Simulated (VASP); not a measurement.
# The low-index faces of Os, part 2 of 5

Aim: compare the low-index faces of Os at one level of theory.

VASP 6.6.1; PBE; plane waves and PAW (Os).

So far. Step 3 (The bulk reference, job self-consistent run, k-mesh …): The run ends at a pressure of -1.59 GPa.

## 4. Relaxing the slab, 8 atoms, face Os(0001)

System of this step: Os(0001). The cell holds 8 atoms: 8 Os. Cell: a = 2.753 Å, b = 2.753 Å, c = 30.214 Å, α = 90.0°, β = 90.0°, γ = 60.0°. It derives from Os. 8 layers of hcp Os, cut at this functional's lattice. Vacuum lies along c.

All atoms relax at the fixed cell.

The input, INCAR:

```
SYSTEM = Os
PREC = Normal
ENCUT = 320
EDIFF = 1E-05
NELM = 120
ISMEAR = 1
SIGMA = 0.15
LREAL = .FALSE.
ALGO = Fast
GGA = PE
NBANDS = 40
LASPH = .TRUE.
LORBIT = 11
LWAVE = .FALSE.
LCHARG = .FALSE.
KPAR = 4
IBRION = 2
NSW = 40
ISIF = 2
EDIFFG = -0.03
POTIM = 0.4
MAXMIX = 40
```

The input, POSCAR:

```
Os
1.0
    2.7531832416      0.0000000000      0.0000000000
    1.3765916208      2.3843266285      0.0000000000
    0.0000000000      0.0000000000     30.2139800992
Os
8
Direct
    0.6666666700      0.6666666700      0.2482294600
    0.0000000000      0.0000000000      0.3201639000
    0.6666666700      0.6666666700      0.3920983400
    0.0000000000      0.0000000000      0.4640327800
    0.6666666700      0.6666666700      0.5359672200
    0.0000000000      0.0000000000      0.6079016600
    0.6666666700      0.6666666700      0.6798361000
    0.0000000000      0.0000000000      0.7517705400
```

The input, KPOINTS:

```
Automatic mesh
0
Gamma
12 12 1
0 0 0
```

The projector-augmented-wave data sets are Os (PBE family, release 64).

Launch:

```bash
mpirun -np 4 vasp_std
```

The program printed:

```text
[banner, memory and clock lines left out]
running    4 mpi-ranks, on    1 nodes
 distrk:  each k-point on    1 cores,    4 groups
 distr:  one band on    1 cores,    1 groups

 POSCAR found type information on POSCAR Os
 POSCAR found :  1 types and       8 ions
 LDA part: xc-table for (Slater+PW92), standard interpolation
 POSCAR, INCAR and KPOINTS ok, starting setup
 FFT: planning ... GRIDC
 FFT: planning ... GRID_SOFT
 FFT: planning ... GRID
 WAVECAR not read
 entering main loop
       N       E                     dE             d eps       ncg     rms          rms(c)
DAV:   1     0.335058878531E+03    0.33506E+03   -0.22054E+04  1544   0.973E+02
DAV:   2    -0.539068495828E+02   -0.38897E+03   -0.36096E+03  1784   0.380E+02
DAV:   3    -0.905334300815E+02   -0.36627E+02   -0.34271E+02  2072   0.892E+01
DAV:   4    -0.931715785031E+02   -0.26381E+01   -0.25304E+01  2112   0.216E+01
DAV:   5    -0.932917203024E+02   -0.12014E+00   -0.11892E+00  2200   0.396E+00    0.445E+01
RMM:   6    -0.887518685836E+02    0.45399E+01   -0.53713E+00  1536   0.121E+01    0.176E+01
RMM:   7    -0.116782618213E+03   -0.28031E+02   -0.53415E+01  2260   0.200E+01    0.385E+01
RMM:   8    -0.872322443039E+02    0.29550E+02   -0.14240E+01  1922   0.135E+01    0.312E+00
RMM:   9    -0.874545908333E+02   -0.22235E+00   -0.40356E+00  1939   0.580E+00    0.224E+00
RMM:  10    -0.874215220599E+02    0.33069E-01   -0.59886E-01  1775   0.267E+00    0.158E+00
RMM:  11    -0.874291685889E+02   -0.76465E-02   -0.19183E-01  1961   0.126E+00    0.119E+00
RMM:  12    -0.874180419530E+02    0.11127E-01   -0.41326E-02  1720   0.839E-01    0.769E-01
RMM:  13    -0.874137260272E+02    0.43159E-02   -0.25604E-02  1762   0.533E-01    0.379E-01
RMM:  14    -0.874140055164E+02   -0.27949E-03   -0.76188E-03  1863   0.334E-01    0.214E-01
RMM:  15    -0.874136936633E+02    0.31185E-03   -0.43653E-03  1976   0.188E-01    0.144E-01
RMM:  16    -0.874133034128E+02    0.39025E-03   -0.20182E-03  1816   0.124E-01    0.556E-02
RMM:  17    -0.874133378761E+02   -0.34463E-04   -0.83005E-04  2042   0.734E-02    0.348E-02
RMM:  18    -0.874133595888E+02   -0.21713E-04   -0.10055E-04  1339   0.287E-02    0.218E-02
RMM:  19    -0.874133673251E+02   -0.77363E-05   -0.10713E-04  1367   0.358E-02    0.136E-02
RMM:  20    -0.874133743607E+02   -0.70356E-05   -0.28625E-05  1016   0.199E-02
   1 F= -.87413374E+02 E0= -.87412165E+02  d E =-.874134E+02
 curvature:   0.00 expect dE= 0.000E+00 dE for cont linesearch  0.000E+00
 trial: gam= 0.00000 g(F)=  0.125E+00 g(S)=  0.000E+00 ort = 0.000E+00 (trialstep = 0.100E+01)
 search vector abs. value=  0.125E+00
 bond charge predicted
       N       E                     dE             d eps       ncg     rms          rms(c)
DAV:   1    -0.874805904762E+02   -0.67223E-01   -0.23635E+01  1520   0.199E+01    0.790E-01
RMM:   2    -0.874886742988E+02   -0.80838E-02   -0.14975E-01  1570   0.278E+00    0.119E+00
RMM:   3    -0.874923059399E+02   -0.36316E-02   -0.56490E-02  1827   0.895E-01    0.139E+00
RMM:   4    -0.874907525183E+02    0.15534E-02   -0.13168E-02  1730   0.496E-01    0.510E-01
RMM:   5    -0.874908911107E+02   -0.13859E-03   -0.51520E-03  1786   0.260E-01    0.409E-01
RMM:   6    -0.874910247016E+02   -0.13359E-03   -0.19180E-03  1897   0.138E-01    0.306E-01
RMM:   7    -0.874911918365E+02   -0.16713E-03   -0.58848E-04  1773   0.869E-02    0.851E-02
RMM:   8    -0.874912773824E+02   -0.85546E-04   -0.32525E-04  1738   0.569E-02    0.628E-02
RMM:   9    -0.874913020417E+02   -0.24659E-04   -0.12056E-04  1511   0.372E-02    0.309E-02
RMM:  10    -0.874913388222E+02   -0.36780E-04   -0.59810E-05  1149   0.212E-02    0.159E-02
RMM:  11    -0.874914367665E+02   -0.97944E-04   -0.59077E-05  1175   0.216E-02    0.191E-02
RMM:  12    -0.874914870254E+02   -0.50259E-04   -0.11613E-05   924   0.163E-02    0.128E-02
RMM:  13    -0.874915373830E+02   -0.50358E-04   -0.83126E-06   895   0.944E-03    0.112E-02
RMM:  14    -0.874915574543E+02   -0.20071E-04   -0.53319E-06   836   0.812E-03    0.416E-03
RMM:  15    -0.874915658377E+02   -0.83835E-05   -0.27250E-06   691   0.598E-03
   2 F= -.87491566E+02 E0= -.87491021E+02  d E =-.781915E-01
[... from here on, the cycles between the ionic steps are left out ...]
   3 F= -.87494557E+02 E0= -.87494240E+02  d E =-.811827E-01
   4 F= -.87497560E+02 E0= -.87497196E+02  d E =-.300333E-02
   5 F= -.87497654E+02 E0= -.87497277E+02  d E =-.309729E-02
   6 F= -.87498167E+02 E0= -.87497826E+02  d E =-.512500E-03
   7 F= -.87498228E+02 E0= -.87497893E+02  d E =-.574163E-03
   8 F= -.87498272E+02 E0= -.87497955E+02  d E =-.618016E-03
   9 F= -.87498685E+02 E0= -.87498344E+02  d E =-.412426E-03
  10 F= -.87499232E+02 E0= -.87498837E+02  d E =-.959585E-03
 curvature:  -4.08 expect dE=-0.671E-03 dE for cont linesearch -0.302E-04
 ZBRENT: extrapolating
 opt :   5.1082  next Energy=   -87.499274 (dE=-0.100E-02)
 bond charge predicted
       N       E                     dE             d eps       ncg     rms          rms(c)
DAV:   1    -0.874993136057E+02   -0.80060E-04   -0.17171E-01  1520   0.173E+00    0.901E-02
RMM:   2    -0.874992847473E+02    0.28858E-04   -0.56247E-04  1540   0.203E-01    0.332E-02
RMM:   3    -0.874992949870E+02   -0.10240E-04   -0.11655E-04  1597   0.547E-02    0.319E-02
RMM:   4    -0.874992982713E+02   -0.32843E-05   -0.20060E-05   913   0.220E-02
  11 F= -.87499298E+02 E0= -.87498880E+02  d E =-.102593E-02
 curvature:  -5.75 expect dE=-0.940E-03 dE for cont linesearch -0.299E-05
 trial: gam= 0.06341 g(F)=  0.164E-03 g(S)=  0.000E+00 ort =-0.201E-04 (trialstep = 0.201E+01)
 search vector abs. value=  0.164E-03
 reached required accuracy - stopping structural energy minimisation
```

Run time: 55 s. Hardware: 4 MPI ranks of Intel Xeon 6975P-C (Granite Rapids), shared host; peak memory 0.75 GiB; 3.6 min of CPU time.

From OUTCAR (step 4):

```text
  LATTYP: Found a hexagonal cell.
 ALAT       =     2.7531832416
 C/A-ratio  =    10.9741987539

 Subroutine GETGRP returns: Found 12 space group operations
 (whereof  6 operations were pure point group operations)

The static configuration has the point symmetry C_3v.
 The point group associated with its full space group is D_3d.

 Found     19 irreducible k-points:

   k-points           NKPTS =     19   k-points in BZ     NKDIM =     19   number of bands    NBANDS=     40

   dimension x,y,z NGX =    12 NGY =   12 NGZ =  140
   dimension x,y,z NGXF=    24 NGYF=   24 NGZF=  280

   ENCUT  =  320.0 eV  23.52 Ry    4.85 a.u.   4.02  4.02 44.07*2*pi/ulx,y,z

   NELECT =      64.0000    total number of electrons

 E-fermi :   3.0684

 k-point     1 :       0.0000    0.0000    0.0000
  band No.  band energies     occupation
    ...
     33       1.8445      2.00000
     34       2.2958      2.00000
     35       2.2958      2.00000
     36       2.9392      2.00843
     37       2.9392      2.00843
     38       3.1301      0.36480
     39       3.4068     -0.00643
     40       3.6691     -0.00000

 k-point     2 :       0.0833    0.0000    0.0000
  band No.  band energies     occupation
    ...
     35       2.2231      2.00000
     36       2.5060      2.00000
     37       2.6902      2.00210
     38       2.8686      2.06784
     39       3.0494      1.21336
     40       3.6105     -0.00000

  Total       -5.3481050     -5.3481050     -0.8686412      0.0000000      0.0000000     -0.0000000
  in kB      -43.2017860    -43.2017860     -7.0168502      0.0000000      0.0000000     -0.0000000
  external PRESSURE =     -31.1401408 kB  Pullay stress =       0.0000000 kB

  energy-cutoff  :      320.00
  volume of cell :      198.34
      direct lattice vectors                 reciprocal lattice vectors
     2.753183242  0.000000000  0.000000000     0.363215926 -0.209702813  0.000000000
     1.376591621  2.384326629  0.000000000     0.000000000  0.419405625  0.000000000
     0.000000000  0.000000000 30.213980099     0.000000000  0.000000000  0.033097261

 POSITION                                       TOTAL-FORCE (eV/Angst)
 -----------------------------------------------------------------------------------
      2.75318      1.58955      7.56721        -0.000000      0.000000      0.002580
      0.00000      0.00000      9.65751        -0.000000     -0.000000     -0.028876
      2.75318      1.58955     11.83312        -0.000000      0.000000      0.022692
      1.37659      2.38433     14.02593         0.000000      0.000000      0.027651
      2.75318      1.58955     16.18805         0.000000      0.000000     -0.027651
      0.00000      0.00000     18.38086         0.000000      0.000000     -0.022692
      2.75318      1.58955     20.55647         0.000000      0.000000      0.028876
      0.00000      0.00000     22.64677         0.000000      0.000000     -0.002580
 -----------------------------------------------------------------------------------
    total drift:                               -0.000003     -0.000002     -0.000000

  FREE ENERGIE OF THE ION-ELECTRON SYSTEM (eV)
  ---------------------------------------------------
  free  energy   TOTEN  =       -87.4992982713 eV

  energy  without entropy=      -87.4980433420  energy(sigma->0) =      -87.49887996

 total charge
# of ion       s       p       d       tot
------------------------------------------
    1        0.652   0.601   5.964   7.217
    2        0.660   0.782   6.044   7.486
    3        0.651   0.754   6.038   7.443
    4        0.652   0.762   6.028   7.442
    5        0.652   0.762   6.028   7.442
    6        0.651   0.754   6.038   7.443
    7        0.660   0.782   6.044   7.486
    8        0.652   0.601   5.964   7.217
--------------------------------------------------
tot          5.230   5.798  48.147  59.175

[... 1 part as in an earlier step ...]

[... 7 further parts left out ...]
```

CONTCAR:

```
Os
   1.00000000000000
     2.7531832415999999    0.0000000000000000    0.0000000000000000
     1.3765916208000000    2.3843266285000002    0.0000000000000000
     0.0000000000000000    0.0000000000000000   30.2139800992000005
  Os
     8
Direct
     0.6666666699999979    0.6666666699999979    0.2504540440866215
     0.0000000000000000    0.0000000000000000    0.3196370111904467
     0.6666666699999979    0.6666666699999979    0.3916437864189232
     0.0000000000000000    1.0000000000000000    0.4642197382149924
     0.6666666699999979    0.6666666699999979    0.5357802617850077
     0.0000000000000000    0.0000000000000000    0.6083562135810766
     0.6666666699999979    0.6666666699999979    0.6803629888095535
     0.0000000000000000    0.0000000000000000    0.7495459559133786
```

The run keeps the 12 symmetry operations of its start, so it cannot find a distortion of lower symmetry.

Step by step:

| step | energy less that of the first step (eV) | largest force (eV/Å) |
| --- | --- | --- |
| 1 | 0.0000 | 0.9414 |
| 2 | -0.0782 | 0.2564 |
| 3 | -0.0812 | 0.1846 |
| 4 | -0.0842 | 0.0544 |
| 5 | -0.0843 | 0.0618 |
| 6 | -0.0848 | 0.0326 |
| 7 | -0.0849 | 0.0340 |
| 8 | -0.0849 | 0.0609 |
| 9 | -0.0853 | 0.0502 |
| 10 | -0.0859 | 0.0343 |
| 11 | -0.0859 | 0.0289 |

The atoms that moved most (Å):

```
atom     dx     dy      dz  length
 Os8  0.000  0.000  -0.067   0.067
 Os1  0.000  0.000   0.067   0.067
 Os2  0.000  0.000  -0.016   0.016
 Os7  0.000  0.000   0.016   0.016
 Os3  0.000  0.000  -0.014   0.014
 Os6  0.000  0.000   0.014   0.014
 Os4  0.000  0.000   0.006   0.006
 Os5  0.000  0.000  -0.006   0.006
```

The relaxed structure:

```cif
data_structure
_symmetry_space_group_name_H-M 'P 1'
_symmetry_Int_Tables_number 1
_cell_length_a 2.7532
_cell_length_b 2.7532
_cell_length_c 30.2140
_cell_angle_alpha 90.000
_cell_angle_beta 90.000
_cell_angle_gamma 60.000
_cell_volume 198.34
loop_
_atom_site_label
_atom_site_type_symbol
_atom_site_fract_x
_atom_site_fract_y
_atom_site_fract_z
_atom_site_occupancy
Os1 Os 0.66667 0.66667 0.25045 1
Os2 Os 0.00000 0.00000 0.31964 1
Os3 Os 0.66667 0.66667 0.39164 1
Os4 Os 0.00000 0.00000 0.46422 1
Os5 Os 0.66667 0.66667 0.53578 1
Os6 Os 0.00000 0.00000 0.60836 1
Os7 Os 0.66667 0.66667 0.68036 1
Os8 Os 0.00000 0.00000 0.74955 1
```

Numbers from this step:

- electronic cycles: 74
- electrons: 64
- free energy (TOTEN): -87.4993 eV
- energy at zero smearing: -87.4989 eV
- Fermi energy: 3.068 eV

The run ended after 11 ionic steps, 0.086 eV below its first step, once the forces on the free atoms met EDIFFG = -0.03.

[end of part 2 of 5]

[Lines on the potential files, build, host, timing and source positions are cut from VASP's logs without a mark.]

[Logs are printed without paths, hosts, clocks, repeated set-up lines and the standing remarks that a program may print on its own settings, such as how far it seeks lower states.]

[Hosts, paths, dates, database ids (printed as entryN), source tags and the programs' standing remarks are cut or masked in the printed files.]

[Runs that stopped without an error message from VASP are left out.]

[In band tables of VASP the shares of atoms and orbitals are scaled to a sum of 1 inside the atoms' spheres.]
